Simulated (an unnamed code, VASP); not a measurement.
# Cross-check of Al3GaN4 between VASP and the unnamed code

One calculation is typed for both programs; each brings its own data sets. How far apart do they land? The cell is generated by rule, not measured, and may not be a known phase. The cell is taken from a series of runs on this material, whose earlier steps may have relaxed, scaled, displaced or heated it; both programs get it as it stands.

Main program and level: unnamed code; plane waves, with VASP 6.6.1 beside it; LDA.

## 1. The starting structure

The structure is cubic, space group P-43m (No. 215). The conventional cell has a = 4.370 Å, b = 4.370 Å, c = 4.370 Å, α = 90.00°, β = 90.00°, γ = 90.00°. Nearest to N lie 3 Al at 1.88 Å and 1 Ga at 1.93 Å. Al has 4 N at 1.88 Å nearest. Ga has 4 N at 1.93 Å nearest. Farther neighbours and most contacts between anions are not listed.

Structure file:

```cif
data_structure
_symmetry_space_group_name_H-M 'P 1'
_symmetry_Int_Tables_number 1
_cell_length_a 4.3700
_cell_length_b 4.3700
_cell_length_c 4.3700
_cell_angle_alpha 90.000
_cell_angle_beta 90.000
_cell_angle_gamma 90.000
_cell_volume 83.46
loop_
_atom_site_label
_atom_site_type_symbol
_atom_site_fract_x
_atom_site_fract_y
_atom_site_fract_z
_atom_site_occupancy
N1 N 0.25510 0.24490 0.24490 1
N2 N 0.74490 0.75510 0.24490 1
N3 N 0.74490 0.24490 0.75510 1
N4 N 0.25510 0.75510 0.75510 1
Al5 Al 0.00000 0.00000 0.00000 1
Al6 Al 0.50000 0.50000 0.00000 1
Al7 Al 0.50000 0.00000 0.50000 1
Ga8 Ga 0.00000 0.50000 0.50000 1
```

## 2. The unnamed code: relaxation of cell and atoms, LDA, pair 1

The unnamed code runs on its PAW soft_1 files.

The relaxed volume is the usual yardstick between codes: in a stiff, nearly cubic crystal its relative difference is about their pressure difference at one cell divided by the bulk modulus.

File input.yaml:

```yaml
crystal:
  lattice:
    - [4.3700309256, 0.0, 0.0]
    - [0.0, 4.3700309256, 0.0]
    - [0.0, 0.0, 4.3700309256]
  atoms:
    - { symbol: "N", position: [0.2551001469, 0.2448998531, 0.2448998531] }
    - { symbol: "N", position: [0.7448998531, 0.7551001469, 0.2448998531] }
    - { symbol: "N", position: [0.7448998531, 0.2448998531, 0.7551001469] }
    - { symbol: "N", position: [0.2551001469, 0.7551001469, 0.7551001469] }
    - { symbol: Al, position: [0.0, 0.0, 0.0] }
    - { symbol: Al, position: [0.5, 0.5, 0.0] }
    - { symbol: Al, position: [0.5, 0.0, 0.5] }
    - { symbol: Ga, position: [0.0, 0.5, 0.5] }
kpoints:
  mp_grid: { grid: [6, 6, 6] }
hamiltonian:
  xc: lda
  pseudopotentials: { kind: paw, paw: { folder: soft_1 }, xc_functional: pbe }
scf:
  occupations: { method: fixed }
output:
  forces: true
  stress: true
  eigenvalues: true
relax:
  adjacent_minimum: "off"
  f_tol: 0.001
  max_steps: 60
  cell: { stress_tol: 0.01 }
```

On the command line:

```
$ dft run input.yaml --threads 4 --pin off --max-ram 16384MiB --backend cpu --events-out ev --progress --plain --runs-dir out
```

Numbers of over 12 decimals in the logs are rounded to 6 here.

Log:

```text
Engine: dft, aarch64-unknown-linux-gnu
Pseudopotentials: kind: paw
Pseudopotential: N, paw, valence charge 5, recommended cutoff 420 eV (normal), soft_1/N.paw
Pseudopotential: Al, paw, valence charge 3, recommended cutoff 420 eV (normal), soft_1/Al.paw
Pseudopotential: Ga, paw, valence charge 13, recommended cutoff 420 eV (normal), soft_1/Ga.paw
Functional definition: SPW92
  exchange = slater_x
  correlation = pw_c
Crystal: 8 atoms, lattice volume = 83.455 Å³
Basis set: ecut = 420 eV, 1647 PW (Γ)
Bands: 29, of which v1, the nominal top of the filled ones, is band 21 counted from 1 (20 counted from 0)
Symmetry: 24 space group operations
Space group: P-43m (ITA 215), of the structure as read, at distance tolerance 4.4e-5 Å
k-points: 20 of 216 (time reversal used)
Non-local potential: N, projectors of the file, l = 0: 2, l = 1: 2, l = 2: 1
Non-local potential: Al, projectors of the file, l = 0: 2, l = 1: 2, l = 2: 1
Non-local potential: Ga, projectors of the file, l = 0: 2, l = 1: 2, l = 2: 3, l = 3: 1
PAW form: soft (Blöchl's): semilocal exchange-correlation on the pseudo side does not see the compensation charge
PAW frozen core: N, regenerated for the run's functional, and the local potential with it (the file was generated under x = pbe(κ = 0.804, μ = 0.219515), c = pbe(β = 0.066725))
PAW frozen core: Al, regenerated for the run's functional, and the local potential with it (the file was generated under x = pbe(κ = 0.804, μ = 0.219515), c = pbe(β = 0.066725))
PAW frozen core: Ga, regenerated for the run's functional, and the local potential with it (the file was generated under x = pbe(κ = 0.804, μ = 0.219515), c = pbe(β = 0.066725))
PAW one-centre angular grid: N, 110 points (default); XC on 64 Gauss nodes
PAW one-centre angular grid: Al, 110 points (default); XC on 64 Gauss nodes
PAW one-centre angular grid: Ga, 590 points (default); XC on 64 Gauss nodes
Initial density: superposition of atomic densities (chi_scale 0.1, normalization cell, long waves kept (reshape's long-wave potential 0.05 eV rms))
Initial wavefunctions: pseudopotential atomic-orbital guess
Functional: x = slater, c = lda
SCF iter   1: F=—  HF=-6756.592212 eV  |F-HF|=—  |Δ(HF+E_count)|=         —  Δρ=1.31e-1  dr2=1.53e1  ethr=3.10e-3  ⟨swp⟩=4.8  Hψ=2202  notcnv=0  defer=92
preconditioner: auto → Resta (q_TF=auto, 2.433 Å⁻¹)  ε∞=3.7  [insulator: Δε(μ)=4.894 eV  Ē_g=16.040 eV  n_scr=18 (ndim 8)  ℏωp=26.3 eV  f_vac=0.000  ε∞_Penn≈3.7]
SCF iter   2: F=—  HF=-6751.959408 eV  |F-HF|=—  |Δ(HF+E_count)|=    4.63e0  Δρ=4.68e-2  dr2=1.06e0  ethr=3.10e-3  ⟨swp⟩=3.0  Hψ=1315  notcnv=0  defer=90
SCF iter   3: F=—  HF=-6751.610568 eV  |F-HF|=—  |Δ(HF+E_count)|=   3.49e-1  Δρ=2.16e-2  dr2=2.64e-1  ethr=2.51e-3  ⟨swp⟩=2.0  Hψ=608  notcnv=0  defer=104
SCF iter   4: F=—  HF=-6751.519006 eV  |F-HF|=—  |Δ(HF+E_count)|=   9.16e-2  Δρ=2.04e-3  dr2=1.81e-3  ethr=6.29e-4  ⟨swp⟩=3.0  Hψ=972  notcnv=0  defer=108
SCF iter   5: F=—  HF=-6751.520805 eV  |F-HF|=—  |Δ(HF+E_count)|=   1.80e-3  Δρ=1.85e-3  dr2=1.51e-3  ethr=4.31e-6  ⟨swp⟩=2.0  Hψ=977  notcnv=0  defer=109
SCF iter   6: F=—  HF=-6751.519545 eV  |F-HF|=—  |Δ(HF+E_count)|=   1.26e-3  Δρ=1.79e-4  dr2=1.70e-5  ethr=3.59e-6  ⟨swp⟩=2.0  Hψ=971  notcnv=0  defer=112
SCF iter   7: F=—  HF=-6751.519556 eV  |F-HF|=—  |Δ(HF+E_count)|=   1.05e-5  Δρ=4.92e-5  dr2=1.13e-6  ethr=4.05e-8  ⟨swp⟩=2.5  Hψ=925  notcnv=0  defer=72
SCF iter   8: F=—  HF=-6751.519558 eV  |F-HF|=—  |Δ(HF+E_count)|=   1.75e-6  Δρ=1.19e-5  dr2=1.11e-7  ethr=2.38e-10  ⟨swp⟩=12.1  Hψ=3162  notcnv=0
SCF iter   9: F=-6751.519558 eV  HF=-6751.519558 eV  |F-HF|=3.55e-10  |Δ(HF+E_count)|=   1.49e-8  Δρ=1.65e-6  dr2=1.25e-9  ethr=2.38e-10  ⟨swp⟩=3.0  Hψ=1500  notcnv=0
SCF 1 converged in 9 iterations: F = -6751.519558 eV  dr2 = 1.25e-9
  greatest PAW one-centre occupation: 0.996 electrons in one spin orbital (limit 2), on the Ga atom at site 7 (counted from 0), in its partial waves of l = 2
relax step   1: F+E_penalty+E_count = -6751.51955755 eV  Δ(F+E_penalty+E_count) = +0.000e0 eV  max|allowed force component| = 9.009e-6 eV/Å  Δτ_max = 0.0000 Å  P = -0.002 GPa  Ω = 83.455 Å³  (9 SCF iters, dr2 threshold 1.00e-7 eV, accepted)
Initial density: handed on by an earlier stage of this run
Initial wavefunctions: pseudopotential atomic-orbital guess (no wavefunctions were taken with the density)
iter 1 solved again at ethr=6.06e-8 eV; its pass at ethr=3.10e-3 eV (dr2=2.54e-5 eV) is discarded
SCF iter   1: F=—  HF=-6751.519558 eV  |F-HF|=—  |Δ(HF+E_count)|=         —  Δρ=1.70e-6  dr2=1.38e-9  ethr=6.06e-8  ⟨swp⟩=3.0  Hψ=3769  notcnv=0  defer=111
eigensolver tolerance schedule: the retry pair's looser diagonalisation over-reported the residual by 18399.98 of it (diagonalisation noise at 0.56 of the residual, at the tolerance the schedule requests for it); recorded, not acted on — ethr = c·dr2/N_el stays at c = 1.0e-1
preconditioner: auto → Resta (q_TF=auto, 2.433 Å⁻¹)  ε∞=4.1  [insulator: Δε(μ)=3.379 eV  Ē_g=14.843 eV  n_scr=18 (ndim 8)  ℏωp=26.3 eV  f_vac=0.000  ε∞_Penn≈4.1]
SCF iter   2: F=—  HF=-6751.519558 eV  |F-HF|=—  |Δ(HF+E_count)|=   3.53e-7  Δρ=1.23e-6  dr2=7.22e-10  ethr=3.29e-12  ⟨swp⟩=2.6  Hψ=999  notcnv=0  defer=85
SCF iter   3: F=—  HF=-6751.519558 eV  |F-HF|=—  |Δ(HF+E_count)|=  1.73e-10  Δρ=5.11e-7  dr2=2.07e-10  ethr=1.72e-12  ⟨swp⟩=2.0  Hψ=911  notcnv=0  defer=85
SCF iter   4: F=—  HF=-6751.519558 eV  |F-HF|=—  |Δ(HF+E_count)|=  9.28e-11  Δρ=1.48e-7  dr2=1.72e-11  ethr=1.00e-12  ⟨swp⟩=3.0  Hψ=1020  notcnv=0  defer=85
SCF iter   5: F=-6751.519558 eV  HF=-6751.519558 eV  |F-HF|=1.82e-12  |Δ(HF+E_count)|=    0.00e0  Δρ=6.20e-8  dr2=2.59e-12  ethr=1.00e-12  ⟨swp⟩=11.7  Hψ=3310  notcnv=0
SCF 2 converged in 5 iterations: F = -6751.519558 eV  dr2 = 2.59e-12
relax step   2: F+E_penalty+E_count = -6751.51955755 eV  Δ(F+E_penalty+E_count) = -1.310e-10 eV  max|allowed force component| = 7.736e-6 eV/Å  Δτ_max = 0.0000 Å  P = -0.002 GPa  Ω = 83.455 Å³  stress off target by 1.69e-3 GPa  SCF on the basis re-selected at this cell (its energy is not comparable with the rows above)  (5 SCF iters)
basis re-selected at this cell: Δ(F+E_penalty+E_count) = -1.310e-10 eV, ΔP = +0.000 GPa vs the last step (what re-selecting the basis moved, of the pressure what is left beyond the Pulay correction that the steps carried, after the strain that the cell walked since its last selection, with what the two solves' SCF thresholds leave and, on support functions, any second-order correction that the steps lacked; it is no  [...]
SCF converged after 5 iterations
Free energy (F): -6751.519558 eV
Harris-Foulkes:  -6751.519558 eV  (|F-HF|=1.82e-12)
Internal energy: -6751.519558 eV  (E = F + TS)
E sigma→0 (E₀):  -6751.519558 eV
Fermi energy:    7.593631 eV
--- Per-component energies (eV) ---
  E_band       = 23.667193
  E_kinetic    = 712.135097
  E_local      = -2478.928968  (includes V_loc(G=0)·N_el)
  E_nonlocal   = 88.654261
  E_hartree    = 1335.342199
  E_xc         = -416.202934
  E_vxc        = -451.908445  (∫ρ·V_xc dr)
  E_paw        = -3733.490023  (= ΣΔE_a)
  E_vpaw       = -516.971995  (= ΣTr[D̂ρ^β])
  E_aug_tail   = 0.002926  (compensation charges beyond the density's cutoff)
  E_ewald      = -2261.247923
  E_core_change = 2.215807  (= ΣΔE_core)
  E_smearing   = -0.000000  (= −TS)
  E_closure    = -0.000000  (closes the sum)
  Σ components = -6751.519558   (vs F -6751.519558, Δ=0.00e0)
--- Forces (eV/Å), atoms counted from 1 ---
  atom   1  N     -0.00000774     0.00000774     0.00000774
  atom   2  N      0.00000774    -0.00000774     0.00000774
  atom   3  N      0.00000774     0.00000774    -0.00000774
  atom   4  N     -0.00000774    -0.00000774    -0.00000774
  atom   5  Al    -0.00000000     0.00000000    -0.00000000
  atom   6  Al    -0.00000000     0.00000000    -0.00000000
  atom   7  Al    -0.00000000     0.00000000     0.00000000
  atom   8  Ga     0.00000000    -0.00000000     0.00000000
  max |Σ_I F_I| component: 6.07e-17 eV/Å
--- Stress (GPa, compression-positive) ---
       -0.001686       0.000000       0.000000
        0.000000      -0.001686      -0.000000
       -0.000000      -0.000000      -0.001686
  P = ⅓ Tr σ = -0.0017 GPa (-0.017 kbar)
--- Band table (eV; the first three rows and the last of 20) ---
  k-point 0: bands = [... 17 lower, 5.5829, 7.5936, 7.5936, 7.5936, 10.9726, 10.9726, 10.9726, 11.3103, ... 4 higher]
  k-point 1: bands = [... 17 lower, 5.6791, 7.0054, 7.4445, 7.4445, 11.3138, 11.5768, 11.5768, 11.9838, ... 4 higher]
  k-point 2: bands = [... 17 lower, 5.9959, 5.9959, 7.0402, 7.0402, 12.3100, 12.8974, 12.8974, 13.0697, ... 4 higher]
  k-point 19: bands = [... 17 lower, 6.9975, 7.2038, 7.2038, 7.2038, 13.2461, 14.7104, 14.7104, 14.7104, ... 4 higher]
--- Relaxed structure (1 steps of the walk, 1 accepted, 1 SCFs on fresh bases) ---
  F+E_penalty+E_count = -6751.51955755 eV   max|allowed force component| = 7.736e-6 eV/Å   (the final SCF, on the basis selected at the relaxed cell)
  cell:  # Å, volume = 83.4552 Å³
    - [4.3700309256, 0.0, 0.0]
    - [0.0, 4.3700309256, 0.0]
    - [0.0, 0.0, 4.3700309256]
  atoms:
    - { symbol: N, position: [0.255100, 0.2448998531, 0.2448998531] }
    - { symbol: N, position: [0.7448998531, 0.755100, 0.2448998531] }
    - { symbol: N, position: [0.7448998531, 0.2448998531, 0.755100] }
    - { symbol: N, position: [0.255100, 0.755100, 0.755100] }
    - { symbol: Al, position: [0.0, 0.0, 0.0] }
    - { symbol: Al, position: [0.5, 0.5, 0.0] }
    - { symbol: Al, position: [0.5, 0.0, 0.5] }
    - { symbol: Ga, position: [0.0, 0.5, 0.5] }
```

Wall time 3.6 s (4 threads of Arm Neoverse V1, shared host); peak memory 0.36 GiB.

The column dr2 measures how far the density is from self-consistency, as an energy; F and HF (Harris–Foulkes) agree once it is small.

(Continued in part 2 of 3.)

[Lines on the potential files, build, host, timing and source positions are cut from VASP's logs without a mark.]

[Logs are printed without paths, hosts, clocks, repeated set-up lines and the standing remarks that a program may print on its own settings, such as how far it seeks lower states.]

[Hosts, paths, dates, database ids (printed as entryN), source tags and the programs' standing remarks are cut or masked in the printed files.]

[VASP runs that did not converge can be left out without a line of their own.]
